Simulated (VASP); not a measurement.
Consider the following.

```
CELL_PARAMETERS angstrom
      0.00000     2.25825     2.21009
      2.21057     0.00000     2.21009
      2.21057     2.25825     0.00000
ATOMIC_POSITIONS crystal
  Ta 0.00000 0.00000 0.00000
  C  0.48231 0.51769 0.51769
```

Level of theory: PBE GGA, VASP's PBE PAW potentials (set 64) (plane waves; VASP). Run with 520 eV cut-off, 13×13×13 Γ-centred mesh, first-order Methfessel-Paxton smearing of 0.10 eV, potentials Ta_pv C.

Question: Give the stress tensor in GPa (positive for a compressed cell).

Answer: 
```
14.33   0.00   0.00
 0.00  -3.72   0.00
 0.00   0.00  11.09
```
The pressure is its mean diagonal, 7.24 GPa.

The compound is TaC in the rock salt structure. The cell was not relaxed at this level, atoms are displaced from their ideal sites. The electron count is odd and the run is not spin-polarised, which forces a metal.
